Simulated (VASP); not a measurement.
# Cs2PdCl4 (P4/mmm) in VASP: single point with PBEsol

Aim: the single point of Cs2PdCl4 with PBEsol.

Program: VASP 6.6.1. These are calculated values, not measurements. Logs are shortened: lines on timing, memory, paths and dates and some standing lists are left out, and cuts for length are marked.

## Step 1: The cell of the first run

The structure is tetragonal, space group P4/mmm (No. 123). Conventional cell: a = 7.370 Å, b = 7.370 Å, c = 4.280 Å, α = 90.00°, β = 90.00°, γ = 90.00°. Cl (site symmetry m2m) has 1 Pd at 2.42 Å within 3.2 Å. Cs (site symmetry mmm) has 8 Cl at 3.38 Å and 4 Pd at 4.26 Å and 2 Cs at 4.28 Å within 4.4 Å. Pd (site symmetry 4/mmm) has 4 Cl at 2.42 Å within 3.2 Å.

## Step 2: Single point, PBEsol

INCAR

```
PREC = Accurate ; ENCUT = 520
EDIFF = 1E-7 ; ISMEAR = -1
SIGMA = 0.1 ; LREAL = F
LASPH = T ; NELM = 60
ALGO = Normal ; ISIF = 2
LWAVE = F ; LCHARG = F
GGA = PS ; NBANDS = 37
```

KPOINTS

```
Automatic mesh
0
Gamma
  4 4 6
```

POSCAR

```
Cs2PdCl4
1.0
    7.3701528000      0.0000000000      0.0000000000
    0.0000000000      7.3701528000      0.0000000000
    0.0000000000      0.0000000000      4.2795959100
Cl Cs Pd
4 2 1
Direct
    0.2321400000      0.2321400000      0.0000000000
    0.7678600000      0.2321400000      0.0000000000
    0.7678600000      0.7678600000      0.0000000000
    0.2321400000      0.7678600000      0.0000000000
    0.0000000000      0.5000000000      0.5000000000
    0.5000000000      0.0000000000      0.5000000000
    0.0000000000      0.0000000000      0.0000000000
```

Potentials or basis: VASP PAW PBE potentials, release 64 (Cl, Cs_sv, Pd).

Command:

```console
$ cat potpaw_PBE.64/Cl/POTCAR potpaw_PBE.64/Cs_sv/POTCAR potpaw_PBE.64/Pd/POTCAR > POTCAR
$ mpirun -np 1 vasp_std > vasp.out
```

OUTCAR:

```text
PREC = Accurate
   ENCUT = 520
   EDIFF = 1E-7
   ISMEAR = -1
   LREAL = F
   LASPH = T
   NELM = 60
   ISIF = 2
   GGA = PS

 ion  position               nearest neighbor table
   1  0.232  0.232  0.000-   7 2.42
   2  0.768  0.232  0.000-   7 2.42
   3  0.768  0.768  0.000-   7 2.42
   4  0.232  0.768  0.000-   7 2.42
   5  0.000  0.500  0.500-
   6  0.500  0.000  0.500-
   7  0.000  0.000  0.000-   1 2.42   2 2.42   3 2.42   4 2.42

  LATTYP: Found a simple tetragonal cell.
 ALAT       =     7.3701528000
 C/A-ratio  =     0.5806658323

  Lattice vectors:

 A1 = (   7.3701528000,   0.0000000000,   0.0000000000)
 A2 = (   0.0000000000,   7.3701528000,   0.0000000000)
 A3 = (   0.0000000000,   0.0000000000,   4.2795959100)

Analysis of symmetry for initial positions (statically):
=====================================================================
 Subroutine PRICEL returns:
 Original cell was already a primitive cell.

 Routine SETGRP: Setting up the symmetry group for a
 simple tetragonal supercell.

 Subroutine GETGRP returns: Found 16 space group operations
 (whereof 16 operations were pure point group operations)
 out of a pool of 16 trial point group operations.

The static configuration has the point symmetry D_4h.

Analysis of symmetry for dynamics (positions and initial velocities):
=====================================================================
 Subroutine PRICEL returns:
 Original cell was already a primitive cell.

 Routine SETGRP: Setting up the symmetry group for a
 simple tetragonal supercell.

 Subroutine GETGRP returns: Found 16 space group operations
 (whereof 16 operations were pure point group operations)
 out of a pool of 16 trial point group operations.

The dynamic configuration has the point symmetry D_4h.

 Subroutine INISYM returns: Found 16 space group operations
 (whereof 16 operations are pure point group operations),
 and found     1 'primitive' translations

----------------------------------------------------------------------------------------

                                     Primitive cell

  volume of cell :     232.4640

  direct lattice vectors                    reciprocal lattice vectors
     7.370152800  0.000000000  0.000000000     0.135682397  0.000000000  0.000000000
     0.000000000  7.370152800  0.000000000     0.000000000  0.135682397  0.000000000
     0.000000000  0.000000000  4.279595910     0.000000000  0.000000000  0.233666921

  length of vectors
     7.370152800  7.370152800  4.279595910     0.135682397  0.135682397  0.233666921

  position of ions in fractional coordinates (direct lattice)
     0.232140000  0.232140000  0.000000000
     0.767860000  0.232140000  0.000000000
     0.767860000  0.767860000  0.000000000
     0.232140000  0.767860000  0.000000000
     0.000000000  0.500000000  0.500000000
     0.500000000  0.000000000  0.500000000
     0.000000000  0.000000000  0.000000000

  ion indices of the primitive-cell ions
   primitive index   ion index
                 1           1
                 2           2
                 3           3
                 4           4
                 5           5
                 6           6
                 7           7

----------------------------------------------------------------------------------------

 KPOINTS: Automatic mesh

Automatic generation of k-mesh.
 Grid dimensions read from file:
 generate k-points for:    4    4    6

 Generating k-lattice:

  Cartesian coordinates                     Fractional coordinates (reciprocal lattice)
     0.033920599  0.000000000  0.000000000     0.250000000  0.000000000  0.000000000
     0.000000000  0.033920599  0.000000000     0.000000000  0.250000000  0.000000000
     0.000000000  0.000000000  0.038944487     0.000000000  0.000000000  0.166666667

  Length of vectors
     0.033920599  0.033920599  0.038944487

  Shift w.r.t. Gamma in fractional coordinates (k-lattice)
     0.000000000  0.000000000  0.000000000

 Subroutine IBZKPT returns following result:
 ===========================================

 Found     24 irreducible k-points:

 Following reciprocal coordinates:
            Coordinates               Weight
  0.000000  0.000000  0.000000      1.000000
  0.250000  0.000000  0.000000      4.000000
  0.500000  0.000000  0.000000      2.000000
  0.250000  0.250000  0.000000      4.000000
  0.500000  0.250000  0.000000      4.000000
  0.500000  0.500000  0.000000      1.000000
[... 16 lines left out ...]
  0.500000  0.250000  0.500000      4.000000
  0.500000  0.500000  0.500000      1.000000
   k-points           NKPTS =     24   k-points in BZ     NKDIM =     24   number of bands    NBANDS=     37
   number of dos      NEDOS =    301   number of ions     NIONS =      7
   total plane-waves  NPLWV = 100352
   dimension x,y,z NGX =    56 NGY =   56 NGZ =   32
   dimension x,y,z NGXF=   112 NGYF=  112 NGZF=   64
   ions per type =               4   2   1
   NGX,Y,Z   is equivalent  to a cutoff of  12.63, 12.63, 12.43 a.u.
   NGXF,Y,Z  is equivalent  to a cutoff of  25.26, 25.26, 24.86 a.u.
 SYSTEM =  unknown system
   PREC   = accura    normal or accurate (medium, high low for compatibility)
   ISTART =      0    job   : 0-new  1-cont  2-samecut
   ICHARG =      2    charge: 1-file 2-atom 10-const
   ISPIN  =      1    spin polarized calculation?
   LNONCOLLINEAR =      F non collinear calculations
   LSORBIT =      F    spin-orbit coupling
   LASPH  =      T    aspherical Exc in radial PAW
   ENCUT  =  520.0 eV  38.22 Ry    6.18 a.u.  13.70 13.70  7.96*2*pi/ulx,y,z
   NELM   =     60;   NELMIN=  2; NELMDL= -5     # of ELM steps
   EDIFF  = 0.1E-06   stopping-criterion for ELM
   LREAL  =      F    real-space projection
   EDIFFG = 0.1E-05   stopping-criterion for IOM
   NSW    =      0    number of steps for IOM
   IBRION =     -1    ionic relax: 0-MD 1-quasi-New 2-CG
   NFREE  =      0    steps in history (QN), initial steepest desc. (CG)
   ISIF   =      2    stress and relaxation
   ISYM   =      2    0-nonsym 1-usesym 2-fastsym
   POTIM  = 0.5000    time-step for ionic-motion
   TEBEG  =    0.0;   TEEND  =   0.0 temperature during run
   PSTRESS=    0.0 pullay stress
   NELECT =      56.0000    total number of electrons
   NUPDOWN=      -1.0000    fix difference up-down
   EMIN   =  10.00;   EMAX   =-10.00  energy-range for DOS
   EFERMI =   0.00;   METHOD = LEGACY
   ISMEAR =    -1;   SIGMA  =   0.10  broadening in eV -4-tet -1-fermi 0-gaus
   EFERMI_NEDOS =   21; number of points for ismear=-14 and -15
   IALGO  =     38    algorithm
   IMIX   =      4    mixing-type and parameters
     AMIX     =   0.40;   BMIX     =  1.00
     AMIX_MAG =   1.60;   BMIX_MAG =  1.00
  volume/ion in A,a.u.               =      33.21       224.11
  Fermi-wavevector in a.u.,A,eV,Ry     =   1.018636  1.924942 14.117661  1.037619
  Thomas-Fermi vector in A             =   2.152105
   LORBIT       =      0    0 simple, 1 ext, 2 COOP (PROOUT), +10 PAW based schemes
   GGA     = PS    functional components
   LHFCALC =     F    Hartree Fock is set to
   AEXX    =    0.0000 exact exchange contribution
   IVDW    =     0    specifies the selected vdW correction
   LEPSILON=     F    determine dielectric tensor
   LRPA    =     F    only Hartree local field effects (RPA)
 non-spin polarized calculation
  energy-cutoff  :      520.00
  volume of cell :      232.46
 maximum number of plane-waves:      6296
 NGX is ok and might be reduce to    56
   NGX = 27   NGY = 27   NGZ = 15

 number of electron      55.9999979 magnetization

 Free energy of the ion-electron system (eV)
  ---------------------------------------------------
  ext. energy  EPLUGINS =         0.00000000
  ---------------------------------------------------
  free energy    TOTEN  =       -25.30946705 eV

  energy without entropy =      -25.30614508  energy(sigma->0) =      -25.30780606

 E-fermi :   0.6872     XC(G=0):  -8.0637

 val. band max:        0.0715859419   @ k =   0.5000   0.5000   0.5000
 cond. band min:       1.1603199481   @ k =   0.5000   0.5000   0.0000
 fundamental gap:      1.0887340062
 Fermi energy:         0.6871877184

 k-point     1 :       0.0000    0.0000    0.0000
  band No.  band energies     occupation
      1     -19.2663      2.00000
      2     -19.2345      2.00000
      3     -13.8532      2.00000
      4     -13.6365      2.00000
      5     -13.6365      2.00000
      6     -13.4943      2.00000
[... 29 lines left out ...]
     36       7.6975      0.00000
     37       7.8608      0.00000

 k-point     2 :       0.2500    0.0000    0.0000
  band No.  band energies     occupation
      1     -19.2615      2.00000
      2     -19.2390      2.00000
      3     -13.8631      2.00000
      4     -13.6274      2.00000
      5     -13.6173      2.00000
      6     -13.5148      2.00000
[... 29 lines left out ...]
     36       7.4907      0.00000
     37       7.7296      0.00000

 k-point     3 :       0.5000    0.0000    0.0000
  band No.  band energies     occupation
      1     -19.2504      2.00000
      2     -19.2500      2.00000
      3     -13.8724      2.00000
      4     -13.6191      2.00000
      5     -13.5812      2.00000
      6     -13.5523      2.00000
[... 29 lines left out ...]
     36       7.3577      0.00000
     37       7.4356      0.00000

 k-point     4 :       0.2500    0.2500    0.0000
  band No.  band energies     occupation
      1     -19.2581      2.00000
      2     -19.2422      2.00000
      3     -13.8735      2.00000
      4     -13.6227      2.00000
      5     -13.5991      2.00000
      6     -13.5290      2.00000
[... 29 lines left out ...]
     36       7.4590      0.00000
     37       7.5289      0.00000
[... 683 lines left out ...]
      1     -19.1883      2.00000
      2     -19.1821      2.00000
      3     -13.8795      2.00000
      4     -13.5763      2.00000
      5     -13.5720      2.00000
      6     -13.4827      2.00000
[... 29 lines left out ...]
     36       8.1131      0.00000
     37       8.1936      0.00000

 k-point    23 :       0.5000    0.2500    0.5000
  band No.  band energies     occupation
      1     -19.1852      2.00000
      2     -19.1852      2.00000
      3     -13.8442      2.00000
      4     -13.6140      2.00000
      5     -13.5463      2.00000
      6     -13.5119      2.00000
[... 29 lines left out ...]
     36       7.9265      0.00000
     37       8.2379      0.00000

 k-point    24 :       0.5000    0.5000    0.5000
  band No.  band energies     occupation
      1     -19.1852      2.00000
      2     -19.1852      2.00000
      3     -13.8086      2.00000
      4     -13.5869      2.00000
      5     -13.5869      2.00000
      6     -13.5400      2.00000
[... 29 lines left out ...]
     36       7.5633      0.00000
     37       8.1564      0.00000

------------------------ aborting loop because EDIFF is reached ----------------------------------------

  FORCE on cell =-STRESS in cart. coord.  units (eV):
  Direction    XX          YY          ZZ          XY          YZ          ZX
  --------------------------------------------------------------------------------------
  -------------------------------------------------------------------------------------
  Total       -3.4737391     -3.4737391      2.8329167      0.0000000      0.0000000      0.0000000
  in kB      -23.9415374    -23.9415374     19.5248919      0.0000000      0.0000000      0.0000000
  external PRESSURE =      -9.4527276 kB  Pullay stress =       0.0000000 kB

 VOLUME and BASIS-vectors are now :
 -----------------------------------------------------------------------------
  energy-cutoff  :      520.00
  volume of cell :      232.46
      direct lattice vectors                 reciprocal lattice vectors
     7.370152800  0.000000000  0.000000000     0.135682397  0.000000000  0.000000000
     0.000000000  7.370152800  0.000000000     0.000000000  0.135682397  0.000000000
     0.000000000  0.000000000  4.279595910     0.000000000  0.000000000  0.233666921

 POSITION                                       TOTAL-FORCE (eV/Angst)
 -----------------------------------------------------------------------------------
      1.71091      1.71091      0.00000        -0.782480     -0.782480      0.000000
      5.65925      1.71091      0.00000         0.782480     -0.782480     -0.000000
      5.65925      5.65925      0.00000         0.782480      0.782480      0.000000
      1.71091      5.65925      0.00000        -0.782480      0.782480      0.000000
      0.00000      3.68508      2.13980         0.000000      0.000000      0.000000
      3.68508      0.00000      2.13980         0.000000      0.000000      0.000000
      0.00000      0.00000      0.00000         0.000000      0.000000      0.000000
 -----------------------------------------------------------------------------------
    total drift:                                0.000000      0.000000      0.000000

  FREE ENERGIE OF THE ION-ELECTRON SYSTEM (eV)
  ---------------------------------------------------
  free  energy   TOTEN  =       -25.3094670469 eV

  energy  without entropy=      -25.3061450810  energy(sigma->0) =      -25.30780606
```

Run time: 2.5 min. Hardware: 1 thread of AMD EPYC 7R13 (Zen 3), shared host; peak memory 0.39 GiB.

Results:

| Item | Value |
| --- | --- |
| Free energy | -25.3095 eV |
| Pressure | -0.9 GPa |
| Largest force | 1.107 eV/Å |
| Band gap on the k mesh | 1.09 eV, indirect (least direct gap 1.13 eV) |

Forces in eV/Å, atoms in the order of the input:
```
Cl  -0.782 -0.782  0.000
Cl   0.782 -0.782  0.000
Cl   0.782  0.782  0.000
Cl  -0.782  0.782  0.000
Cs   0.000  0.000  0.000
Cs   0.000  0.000  0.000
Pd   0.000  0.000  0.000
```

Levels at points of the mesh, in eV from the valence-band top:
```csv
k point,band 25,band 26,band 27,band 28,band 29,band 30,band 31,band 32
"(0.00, 0.00, 0.00)",-0.70,-0.67,-0.19,-0.19,1.60,4.01,5.22,6.58
"(0.50, 0.00, 0.00)",-0.62,-0.49,-0.16,-0.14,1.40,4.94,5.43,6.12
"(0.50, 0.50, 0.00)",-0.57,-0.20,-0.10,-0.10,1.09,5.55,5.70,5.70
"(0.00, 0.00, 0.50)",-0.26,-0.18,-0.18,-0.05,1.63,4.24,6.06,6.58
"(0.50, 0.00, 0.50)",-0.38,-0.29,-0.29,-0.01,1.43,4.73,6.32,6.83
"(0.50, 0.50, 0.50)",-0.46,-0.37,-0.37,0.00,1.13,5.14,7.11,7.11
```

Caveat: the PAW data sets were made with another functional, which shifts forces and pressure a little; spin-orbit coupling is left out, which moves the levels of the heavy elements.
